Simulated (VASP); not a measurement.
Bulk Si (diamond) strained as a (001) film would be, with no vacuum in the cell. The strain is along a face diagonal of the cubic cell, in the film plane; the other in-plane axis is held at its unstrained length, and the normal axis and ions are relaxed with PBEsol. Gaps from PBEsol in VASP (PAW), over mesh and path in the film cell's folded zone.

```tsv
strain (%)	gap (eV)
-1	0.387
+1	0.308
```

Task: Take the line through the two rows and predict the gap at +2 %.

Result: The slope is -0.040 eV per cent, which gives 0.348 + (-0.040)(+2) = 0.27 eV. The run gave 0.21 eV, -0.06 eV from the line, so the dependence isn't linear over this range. The two rows lie on either side of the unstrained crystal, whose conduction valleys and top valence bands are degenerate. Strain of either sign splits them, so the gap can have a kink at zero strain, and a line drawn across it is no guide to the slope on one side.

Runs of the series that failed, ran out of time, didn't relax or are held back are left out.

The compound is Si in the diamond structure.
